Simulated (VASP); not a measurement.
## CeSi2Pd2: structure and properties in VASP

Wanted: the relaxed cell of CeSi2Pd2 and its properties. The steps: magnetic order: ferromagnetic, magnetic order: antiferromagnetic, q = (0, 0, 1/2), magnetic order: antiferromagnetic, q = (1/2, 1/2, 1/2), magnetic order: antiferromagnetic, q = (1/2, 0, 0), full relaxation (PBEsol + U) and density, ELF and potential (PBEsol + U). The start is a computed cell from the Materials Project.

Main program and level: VASP 6.6.1; PBEsol, DFT+U (Ce f 5 eV), spin-polarised from a ferromagnetic start (one magnetic atom a cell); plane waves and PAW (Ce, Si, Pd).

## 1. Set-up

The structure is tetragonal, space group I4/mmm (No. 139). Conventional cell: a = 4.236 Å, b = 4.236 Å, c = 9.906 Å, α = 90.00°, β = 90.00°, γ = 90.00°. Ce has 10 Si at 3.22 to 3.77 Å and 8 Pd at 3.26 Å nearest. Nearest to Si lie 1 Si at 2.36 Å and 4 Pd at 2.48 Å and 5 Ce at 3.22 to 3.77 Å. Nearest to Pd lie 4 Si at 2.48 Å and 4 Pd at 3.00 Å and 4 Ce at 3.26 Å. Farther neighbours are not listed.

## 2. Magnetic order: ferromagnetic

The properties of a magnet depend on its order, so a few collinear patterns are compared first on the cell as listed, beginning with all moments parallel. PBEsol restores the gradient expansion of exchange and is tuned for the cells of solids. A Hubbard U penalises fractional filling of the localised shell, which semilocal functionals favour.

INCAR reads:

```
SYSTEM = CeSi2Pd2
PREC = Accurate
ENCUT = 400
EDIFF = 1E-06
NELM = 150
ISMEAR = 1
SIGMA = 0.2
LREAL = .FALSE.
ALGO = Normal
GGA = PS
NBANDS = 29
ISPIN = 2
MAGMOM = 1 0 0 0 0
LDAU = .TRUE.
LDAUTYPE = 2
LDAUL = 3 -1 -1
LDAUU = 5 0 0
LDAUJ = 0 0 0
LDAUPRINT = 1
LASPH = .TRUE.
LMAXMIX = 6
AMIX = 0.2
BMIX = 1E-04
AMIX_MAG = 0.8
BMIX_MAG = 1E-04
LORBIT = 11
LWAVE = .FALSE.
LCHARG = .FALSE.
KPAR = 8
ISIF = 2
```

POSCAR reads:

```
CeSi2Pd2
1.0
   -4.2356300536      0.0000000000      0.0000000000
    0.0000000000      4.2356300536      0.0000000000
    2.1178150268     -2.1178150268     -4.9530901522
Ce Si Pd
1 2 2
Direct
    0.0000000000      0.0000000000      0.0000000000
    0.3809020700      0.3809020700      0.7618041400
    0.6190979300      0.6190979300      0.2381958600
    0.2500000000      0.7500000000      0.5000000000
    0.7500000000      0.2500000000      0.5000000000
```

KPOINTS reads:

```
Automatic mesh
0
Gamma
6 6 6
0 0 0
```

The projector-augmented-wave data sets are Ce, Si and Pd (PBE family, release 64).

Launch:

```console
mpirun -np 8 vasp_std
```

The log of the run:

```text
[banner, memory and clock lines left out]
running    8 mpi-ranks, on    1 nodes
 distrk:  each k-point on    1 cores,    8 groups
 distr:  one band on    1 cores,    1 groups

 POSCAR found type information on POSCAR CeSiPd
 POSCAR found :  3 types and       5 ions
|                                                                             |
|           W    W    AA    RRRRR   N    N  II  N    N   GGGG   !!!           |
|           W    W   A  A   R    R  NN   N  II  NN   N  G    G  !!!           |
|           W    W  A    A  R    R  N N  N  II  N N  N  G       !!!           |
|           W WW W  AAAAAA  RRRRR   N  N N  II  N  N N  G  GGG   !            |
|           WW  WW  A    A  R   R   N   NN  II  N   NN  G    G                |
|           W    W  A    A  R    R  N    N  II  N    N   GGGG   !!!           |
|                                                                             |
|     For optimal performance we recommend to set                             |
|       NCORE = 2 up to number-of-cores-per-socket                            |
|     NCORE specifies how many cores store one orbital (NPAR=cpu/NCORE).      |
|     This setting can greatly improve the performance of VASP for DFT.       |
|     The default, NCORE=1 might be grossly inefficient on modern             |
|     multi-core architectures or massively parallel machines. Do your        |
|     Unfortunately you need to use the default for GW and RPA                |
|     calculations (for HF NCORE is supported but not extensively tested      |
|     yet).                                                                   |
|                                                                             |

|                                                                             |
|               ----> ADVICE to this user running VASP <----                  |
|                                                                             |
|     You enforced a specific xc type in the INCAR file but a different       |
|     [... a line on the potential file left out ...]
|     I HOPE YOU KNOW WHAT YOU ARE DOING!                                     |
|                                                                             |

 LDA part: xc-table for (Slater+PW92), standard interpolation
 POSCAR, INCAR and KPOINTS ok, starting setup
 FFT: planning ... GRIDC
 FFT: planning ... GRID_SOFT
 FFT: planning ... GRID
 WAVECAR not read
 entering main loop
       N       E                     dE             d eps       ncg     rms          rms(c)
DAV:   1     0.276860959357E+03    0.27686E+03   -0.14213E+04  3480   0.121E+03
DAV:   2     0.384984881005E+01   -0.27301E+03   -0.24530E+03  4077   0.270E+02
DAV:   3    -0.343800240360E+02   -0.38230E+02   -0.36458E+02  4840   0.970E+01
DAV:   4    -0.359315819247E+02   -0.15516E+01   -0.15310E+01  5586   0.215E+01
DAV:   5    -0.359971980754E+02   -0.65616E-01   -0.65575E-01  5867   0.354E+00    0.166E+01
DAV:   6    -0.331081535414E+02    0.28890E+01   -0.74274E+00  4564   0.168E+01    0.879E+00
DAV:   7    -0.339652159784E+02   -0.85706E+00   -0.11518E+01  5575   0.119E+01    0.193E+01
DAV:   8    -0.328681849061E+02    0.10970E+01   -0.20158E+00  5390   0.906E+00    0.491E+00
DAV:   9    -0.328603984540E+02    0.77865E-02   -0.35202E-01  4547   0.232E+00    0.419E+00
DAV:  10    -0.334104564157E+02   -0.55006E+00   -0.29506E+00  4962   0.264E+00    0.977E+00
DAV:  11    -0.329977272904E+02    0.41273E+00   -0.22083E+00  5076   0.385E+00    0.803E+00
DAV:  12    -0.331740680659E+02   -0.17634E+00   -0.59376E-01  5657   0.146E+00    0.992E+00
DAV:  13    -0.334245918533E+02   -0.25052E+00   -0.69458E-01  5319   0.203E+00    0.118E+01
DAV:  14    -0.333959826559E+02    0.28609E-01   -0.85860E-01  4927   0.348E+00    0.701E+00
DAV:  15    -0.332958723754E+02    0.10011E+00   -0.17114E-01  5690   0.155E+00    0.682E+00
DAV:  16    -0.329200376114E+02    0.37583E+00   -0.48422E-01  5349   0.305E+00    0.472E+00
DAV:  17    -0.329404006790E+02   -0.20363E-01   -0.37598E-02  4818   0.775E-01    0.455E+00
DAV:  18    -0.331261295468E+02   -0.18573E+00   -0.92492E-01  5172   0.252E+00    0.806E+00
DAV:  19    -0.342486507119E+02   -0.11225E+01   -0.28047E+01  5517   0.682E+00    0.177E+01
DAV:  20    -0.340758013013E+02    0.17285E+00   -0.46912E-02  3901   0.198E+00    0.175E+01
DAV:  21    -0.343490819140E+02   -0.27328E+00   -0.23440E-02  5847   0.103E+00    0.178E+01
DAV:  22    -0.344106888717E+02   -0.61607E-01   -0.20660E-03  4820   0.315E-01    0.179E+01
DAV:  23    -0.344096662345E+02    0.10226E-02   -0.10543E-04  5320   0.471E-02    0.179E+01
DAV:  24    -0.345229292919E+02   -0.11326E+00   -0.25149E-03  5467   0.381E-01    0.180E+01
DAV:  25    -0.345141464882E+02    0.87828E-02   -0.84054E-05  5129   0.583E-02    0.180E+01
DAV:  26    -0.344801747513E+02    0.33972E-01   -0.34561E-04  5036   0.158E-01    0.180E+01
DAV:  27    -0.340319630969E+02    0.44821E+00   -0.48425E-02  5350   0.164E+00    0.174E+01
DAV:  28    -0.331764080159E+02    0.85556E+00   -0.11536E+00  5399   0.327E+00    0.141E+01
DAV:  29    -0.330485697846E+02    0.12784E+00   -0.18839E-01  5613   0.110E+00    0.131E+01
DAV:  30    -0.331163332479E+02   -0.67763E-01   -0.45838E-01  5062   0.113E+00    0.127E+01
[...]
DAV:  82    -0.338821446115E+02   -0.77673E-02   -0.11413E-02  5253   0.950E-01    0.594E-01
DAV:  83    -0.338880907154E+02   -0.59461E-02   -0.12436E-02  5341   0.949E-01    0.769E-01
DAV:  84    -0.338829678865E+02    0.51228E-02   -0.91084E-03  5287   0.970E-01    0.595E-01
DAV:  85    -0.338740542784E+02    0.89136E-02   -0.40970E-02  5378   0.175E+00    0.434E-01
DAV:  86    -0.338747517785E+02   -0.69750E-03   -0.32397E-02  6116   0.133E+00    0.473E-01
DAV:  87    -0.338759563576E+02   -0.12046E-02   -0.34452E-03  5659   0.371E-01    0.388E-01
DAV:  88    -0.338771740064E+02   -0.12176E-02   -0.18321E-03  5543   0.328E-01    0.252E-01
DAV:  89    -0.338773663688E+02   -0.19236E-03   -0.16014E-03  5502   0.306E-01    0.145E-01
DAV:  90    -0.338772349655E+02    0.13140E-03   -0.20061E-03  5466   0.343E-01    0.381E-02
DAV:  91    -0.338772572804E+02   -0.22315E-04   -0.28128E-04  6317   0.658E-02    0.134E-02
DAV:  92    -0.338772584226E+02   -0.11421E-05   -0.10103E-05  4874   0.125E-02    0.922E-03
DAV:  93    -0.338772583586E+02    0.63950E-07   -0.11661E-06  4004   0.844E-03
   1 F= -.33877258E+02 E0= -.33878452E+02  d E =0.358239E-02  mag=    -1.0067
```

The job ended after 3 min (8 MPI ranks of Intel Xeon Platinum 8375C at 2.90GHz (Ice Lake), shared host; peak memory 2.4 GiB).

The logs omit lines about the potential files and the build; timing stands in the text.

OUTCAR, selected parts (step 2):

```text
ion  position               nearest neighbor table
   1  0.000  0.000  0.000-   5 3.26   4 3.26   4 3.26   5 3.26   4 3.26   5 3.26   5 3.26   4 3.26

  LATTYP: Found a body centered tetragonal cell.
 ALAT       =     4.2356300536
 C/A-ratio  =     2.3387737312

 Subroutine GETGRP returns: Found 16 space group operations
 (whereof 16 operations were pure point group operations)

The static configuration has the point symmetry D_4h.

 Found     30 irreducible k-points:

   k-points           NKPTS =     30   k-points in BZ     NKDIM =     30   number of bands    NBANDS=     29

   dimension x,y,z NGX =    28 NGY =   28 NGZ =   40
   dimension x,y,z NGXF=    56 NGYF=   56 NGZF=   80

   ENCUT  =  400.0 eV  29.40 Ry    5.42 a.u.   6.91  6.91  9.44*2*pi/ulx,y,z

   NELECT =      40.0000    total number of electrons

 k-points in reciprocal lattice and weights: Automatic mesh
   0.00000000  0.00000000  0.00000000       0.005
   0.16666667  0.00000000 -0.00000000       0.037
   0.33333333  0.00000000  0.00000000       0.037
   0.50000000  0.00000000  0.00000000       0.019
   0.16666667  0.16666667 -0.00000000       0.037
   0.33333333  0.16666667 -0.00000000       0.074
   0.50000000  0.16666667 -0.00000000       0.074
  -0.33333333  0.16666667 -0.00000000       0.074
  -0.16666667  0.16666667  0.00000000       0.019
[...]
0.16666667  0.16666667  0.33333333       0.019
   0.00000000  0.00000000  0.50000000       0.005

atom =   1  type =  1  l = 3

 onsite density matrix

spin component  1

  0.0043  0.0000 -0.0009 -0.0000  0.0000  0.0000  0.0000
  0.0000  0.0045 -0.0000  0.0000  0.0000 -0.0000 -0.0000
 -0.0009 -0.0000  0.0057 -0.0000  0.0000  0.0000 -0.0000
 -0.0000  0.0000 -0.0000  0.0048  0.0000 -0.0000 -0.0000
  0.0000  0.0000  0.0000  0.0000  0.0057  0.0000  0.0009
  0.0000 -0.0000  0.0000 -0.0000  0.0000  0.0053 -0.0000
  0.0000 -0.0000 -0.0000 -0.0000  0.0009 -0.0000  0.0043

spin component  2

  0.0049  0.0000 -0.0012 -0.0000  0.0000  0.0000  0.0000
  0.0000  0.0048 -0.0000  0.0000  0.0000 -0.0000 -0.0000
 -0.0012 -0.0000  0.0063 -0.0000  0.0000  0.0000 -0.0000
 -0.0000  0.0000 -0.0000  0.0050  0.0000 -0.0000 -0.0000
  0.0000  0.0000  0.0000  0.0000  0.0063 -0.0000  0.0012
  0.0000 -0.0000  0.0000 -0.0000 -0.0000  0.9673 -0.0000
  0.0000 -0.0000 -0.0000 -0.0000  0.0012 -0.0000  0.0049

 occupancies and eigenvectors

  o =  0.0038  v =  0.0102  0.0000  0.0052 -0.0000 -0.4551  0.0000  0.8904  0.0000  0.0000  0.0000  0.0000  0.0000  0.0000  0.0000      0.0000  0.0000  0.0000  0.0000  0.0000  0.0000  0.0000  0.0000  0.0000  0.0000  0.0000  0.0000  0.0000  0.0000
  o =  0.0038  v =  0.8904 -0.0000  0.4551  0.0000  0.0052 -0.0000 -0.0102  0.0000  0.0000  0.0000  0.0000  0.0000  0.0000  0.0000      0.0000  0.0000  0.0000  0.0000  0.0000  0.0000  0.0000  0.0000  0.0000  0.0000  0.0000  0.0000  0.0000  0.0000
  o =  0.0042  v =  0.0000  0.0000  0.0000  0.0000  0.0000  0.0000  0.0000  0.0046  0.0000  0.0026  0.0000 -0.5013 -0.0000  0.8653      0.0000  0.0000  0.0000  0.0000  0.0000  0.0000  0.0000  0.0000  0.0000  0.0000  0.0000  0.0000  0.0000  0.0000
  o =  0.0042  v =  0.0000  0.0000  0.0000  0.0000  0.0000  0.0000  0.0000  0.8653 -0.0000  0.5013  0.0000  0.0026  0.0000 -0.0046      0.0000  0.0000  0.0000  0.0000  0.0000  0.0000  0.0000  0.0000  0.0000  0.0000  0.0000  0.0000  0.0000  0.0000
  o =  0.0045  v = -0.0000  1.0000  0.0000 -0.0000 -0.0000  0.0000 -0.0000  0.0000  0.0000  0.0000  0.0000  0.0000  0.0000  0.0000      0.0000  0.0000  0.0000  0.0000  0.0000  0.0000  0.0000  0.0000  0.0000  0.0000  0.0000  0.0000  0.0000  0.0000
  o =  0.0048  v =  0.0000  0.0000  0.0000  0.0000  0.0000  0.0000  0.0000 -0.0000 -1.0000 -0.0000 -0.0000 -0.0000 -0.0000  0.0000      0.0000  0.0000  0.0000  0.0000  0.0000  0.0000  0.0000  0.0000  0.0000  0.0000  0.0000  0.0000  0.0000  0.0000
  o =  0.0048  v =  0.0000 -0.0000  0.0000 -1.0000  0.0000 -0.0000 -0.0000  0.0000  0.0000  0.0000  0.0000  0.0000  0.0000  0.0000      0.0000  0.0000  0.0000  0.0000  0.0000  0.0000  0.0000  0.0000  0.0000  0.0000  0.0000  0.0000  0.0000  0.0000
  o =  0.0050  v =  0.0000  0.0000  0.0000  0.0000  0.0000  0.0000  0.0000 -0.0000 -0.0000 -0.0000  1.0000  0.0000  0.0000 -0.0000      0.0000  0.0000  0.0000  0.0000  0.0000  0.0000  0.0000  0.0000  0.0000  0.0000  0.0000  0.0000  0.0000  0.0000
  o =  0.0053  v =  0.0000 -0.0000 -0.0000 -0.0000  0.0000  1.0000 -0.0000  0.0000  0.0000  0.0000  0.0000  0.0000  0.0000  0.0000      0.0000  0.0000  0.0000  0.0000  0.0000  0.0000  0.0000  0.0000  0.0000  0.0000  0.0000  0.0000  0.0000  0.0000
  o =  0.0061  v =  0.0454 -0.0000 -0.0888  0.0000 -0.8860 -0.0000 -0.4529  0.0000  0.0000  0.0000  0.0000  0.0000  0.0000  0.0000      0.0000  0.0000  0.0000  0.0000  0.0000  0.0000  0.0000  0.0000  0.0000  0.0000  0.0000  0.0000  0.0000  0.0000
  o =  0.0061  v = -0.4529 -0.0000  0.8860 -0.0000 -0.0888  0.0000 -0.0454  0.0000  0.0000  0.0000  0.0000  0.0000  0.0000  0.0000      0.0000  0.0000  0.0000  0.0000  0.0000  0.0000  0.0000  0.0000  0.0000  0.0000  0.0000  0.0000  0.0000  0.0000
  o =  0.0070  v =  0.0000  0.0000  0.0000  0.0000  0.0000  0.0000  0.0000 -0.3191 -0.0000  0.5509 -0.0000  0.6673 -0.0000  0.3866      0.0000  0.0000  0.0000  0.0000  0.0000  0.0000  0.0000  0.0000  0.0000  0.0000  0.0000  0.0000  0.0000  0.0000
  o =  0.0070  v =  0.0000  0.0000  0.0000  0.0000  0.0000  0.0000  0.0000  0.3866  0.0000 -0.6673 -0.0000  0.5509  0.0000  0.3191      0.0000  0.0000  0.0000  0.0000  0.0000  0.0000  0.0000  0.0000  0.0000  0.0000  0.0000  0.0000  0.0000  0.0000
  o =  0.9673  v =  0.0000  0.0000  0.0000  0.0000  0.0000  0.0000  0.0000 -0.0000 -0.0000  0.0000 -0.0000 -0.0000  1.0000  0.0000      0.0000  0.0000  0.0000  0.0000  0.0000  0.0000  0.0000  0.0000  0.0000  0.0000  0.0000  0.0000  0.0000  0.0000

 average (electrostatic) potential at core
       1 -74.0167       2 -79.8214       3 -79.8214       4 -71.7825       5 -71.7825

 E-fermi :   9.0766

 spin component 1
 k-point     1 :       0.0000    0.0000    0.0000
  band No.  band energies     occupation
    ...
     16       6.8533      1.00000
     17       7.7874      1.00000
     18       7.8801      1.00000
     19       7.8801      1.00000
     20       8.6078      1.00226
     21      10.4174     -0.00000
     22      10.4174     -0.00000
     23      11.8954     -0.00000
     24      12.6100     -0.00000
     25      12.8582     -0.00000
    ...

 k-point     2 :       0.1667    0.0000   -0.0000
  band No.  band energies     occupation
    ...
     16       6.9650      1.00000
     17       7.2169      1.00000
     18       7.6070      1.00000
     19       8.5779      1.00119
     20       8.7521      1.02202
     21       9.8359     -0.00000
     22      10.5264     -0.00000
     23      12.5972     -0.00000
     24      12.8562     -0.00000
     25      12.9189     -0.00000
    ...

 k-point     3 :       0.3333    0.0000    0.0000
  band No.  band energies     occupation
    ...
     15       6.2485      1.00000
     16       6.3515      1.00000
     17       6.5754      1.00000
     18       7.4687      1.00000
     19       8.7239      1.01587
     20       9.2661     -0.01877
     21      10.4353     -0.00000
     22      11.2765     -0.00000
     23      12.3061     -0.00000
     24      12.6796     -0.00000
    ...

 k-point     4 :       0.5000    0.0000    0.0000
  band No.  band energies     occupation
    ...
     15       5.8457      1.00000
     16       5.8689      1.00000
     17       6.4251      1.00000
     18       7.3455      1.00000
     19       8.5232      1.00032
     20      10.6750     -0.00000
     21      10.7544     -0.00000
     22      11.6122     -0.00000
     23      11.9763     -0.00000
     24      12.4697     -0.00000
    ...

 k-point     5 :       0.1667    0.1667   -0.0000
  band No.  band energies     occupation
    ...
     16       6.5383      1.00000
     17       7.6789      1.00000
     18       7.8861      1.00000
     19       8.4446      1.00004
     20       8.9165      0.99019
     21       9.6657     -0.00013
     22      11.4020     -0.00000
     23      12.3778     -0.00000
     24      12.6885     -0.00000
     25      12.8403     -0.00000
    ...

 k-point     6 :       0.3333    0.1667   -0.0000
  band No.  band energies     occupation
    ...
     15       6.1785      1.00000
     16       6.1960      1.00000
     17       6.9439      1.00000
     18       7.7451      1.00000
     19       8.6543      1.00548
     20       9.4665     -0.00938
     21      10.0511     -0.00000
     22      11.6210     -0.00000
     23      11.8277     -0.00000
     24      12.5854     -0.00000
    ...

  Total       -0.9207795     -0.9207795     -0.7352815      0.0000000     -0.0000000     -0.0000000
  in kB      -16.6017536    -16.6017536    -13.2572034      0.0000000     -0.0000000     -0.0000000
  external PRESSURE =     -15.4869035 kB  Pullay stress =       0.0000000 kB

  energy-cutoff  :      400.00
  volume of cell :       88.86
      direct lattice vectors                 reciprocal lattice vectors
    -4.235630054  0.000000000  0.000000000    -0.236092385  0.000000000 -0.100947082
     0.000000000  4.235630054  0.000000000     0.000000000  0.236092385 -0.100947082
     2.117815027 -2.117815027 -4.953090152     0.000000000  0.000000000 -0.201894165

 POSITION                                       TOTAL-FORCE (eV/Angst)
 -----------------------------------------------------------------------------------
      0.00000      0.00000      0.00000        -0.000000      0.000000      0.000000
      0.00000     -0.00000     -3.77328        -0.000000      0.000000      0.362400
     -2.11782      2.11782     -1.17981         0.000000     -0.000000     -0.362400
      0.00000      2.11782     -2.47655         0.000000      0.000000     -0.000000
     -2.11782      0.00000     -2.47655        -0.000000     -0.000000      0.000000
 -----------------------------------------------------------------------------------
    total drift:                               -0.000000      0.000000     -0.000000

  FREE ENERGIE OF THE ION-ELECTRON SYSTEM (eV)
  ---------------------------------------------------
  free  energy   TOTEN  =       -33.8772583586 eV

  energy  without entropy=      -33.8808407503  energy(sigma->0) =      -33.87845249

 total charge
# of ion       s       p       d       f       tot
--------------------------------------------------
    1        2.008   5.711   0.810   1.031   9.560
    2        0.746   0.875   0.000   0.000   1.621
    3        0.746   0.875   0.000   0.000   1.621
    4        0.516   0.596   8.557   0.000   9.669
    5        0.516   0.596   8.557   0.000   9.669
--------------------------------------------------
tot          4.532   8.653  17.925   1.031  32.141

 magnetization (x)
# of ion       s       p       d       f       tot
--------------------------------------------------
    1        0.002   0.003  -0.019  -0.963  -0.977
    2        0.001   0.002   0.000   0.000   0.003
    3        0.001   0.002   0.000   0.000   0.003
    4        0.000  -0.002   0.002   0.000   0.001
    5        0.000  -0.002   0.002   0.000   0.001
--------------------------------------------------
tot          0.005   0.003  -0.015  -0.963  -0.970

[... 6 further parts left out ...]
```

The k-mesh is coarse for a metal. DFT+U on an f shell has many metastable occupations, and no search among them was made. The PAW data sets were made with PBE, which is usual practice but a small mismatch for other functionals.

Numbers from this step:

| Quantity | Value |
| --- | --- |
| SCF cycles | 93 |
| electrons | 40 |
| bands | 29 |
| irreducible k-points | 30 |
| symmetry operations | 16 |
| free energy (TOTEN) | -33.88 eV |
| energy at zero smearing | -33.88 eV |
| Fermi energy | 9.077 eV |
| pressure | -1.549 GPa |
| moment of the cell, from the last line of the log | -1.007 μB |
| metallic | yes |

Spin moment in the PAW sphere by atom:

```
atom  spin moment in the PAW sphere (μB)
 Ce1                              -0.977
 Si2                               0.003
 Si3                               0.003
 Pd4                               0.001
 Pd5                               0.001
```

Force by atom:

```
atom  x (eV/Å)  y (eV/Å)  z (eV/Å)   size
 Ce1     0.000     0.000     0.000  0.000
 Si2     0.000     0.000     0.362  0.362
 Si3     0.000     0.000    -0.362  0.362
 Pd4     0.000     0.000     0.000  0.000
 Pd5     0.000     0.000     0.000  0.000
```

The run ends ferromagnetic with a largest moment of 0.98 μB, and the mesh shows no gap.

(Continued in part 2 of 4.)

[Lines on the potential files, build, host, timing and source positions are cut from VASP's logs without a mark.]

[Logs are printed without paths, hosts, clocks, repeated set-up lines and the standing remarks that a program may print on its own settings, such as how far it seeks lower states.]

[Hosts, paths, dates, database ids (printed as entryN), source tags and the programs' standing remarks are cut or masked in the printed files.]

[A measured line is paired with the nearest computed mode of its activity, which favours agreement.]

[In band tables of VASP the shares of atoms and orbitals are scaled to a sum of 1 inside the atoms' spheres.]
